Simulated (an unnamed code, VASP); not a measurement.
## Ba3SiS: VASP beside the unnamed code

```
Ba Si S
1.0
     5.50437    0.00000    0.00000
     0.00000    5.50437    0.00000
     0.00000    0.00000    5.50437
Ba Si S
3 1 1
Direct
  0.50000 0.50000 0.00000
  0.50000 0.00000 0.50000
  0.00000 0.50000 0.50000
  0.00000 0.00000 0.00000
  0.50000 0.50000 0.50000
```

Change from the starting cell: species swapped into the Pr3AlN type (Pm-3m, No. 221).

Alike in both runs: task relaxation of cell and atoms; functional PBE; k mesh 4 × 4 × 4; occupations gaussian, width 0.1 eV; no spin polarisation.

```csv
,VASP,unnamed code
version,VASP 6.6.1,unnamed code
potentials or method,"VASP PAW PBE potentials, release 64 (Ba_sv, Si, S)","scalar-relativistic, plane waves, PAW"
plane-wave cutoff (eV),600,420
valence electrons in the cell,40,40
```

```tsv
	VASP	unnamed code	unnamed code less VASP
gap on the k mesh at the Fermi level, each at its own relaxed structure (eV)	0.11	0.11	-0.005
relaxed volume (Å³/atom)	42.47	41.77	-0.702
relaxed cell length with the largest relative difference (Å)	5.966	5.933	-0.0331
energy change over the relaxation (meV/atom)	-261	-220	+41.2
```

Caveats: the volume moved by over 15 % (VASP); spin-orbit coupling is left out, which moves the levels of the heavy elements.

How long it took:

- unnamed code: 20 s of wall time on 1 thread of an Arm Neoverse V1, started by `dft run input.yaml --threads 1 --pin off --max-ram 2048MiB --backend cpu --events-out ev --progress --plain --runs-dir out`.

Each time is that of a single run on a shared host, so it is rough. The unnamed code's time covers its whole relaxation, of 5 steps. The unnamed code was a development build. These times show the scale of the cost.
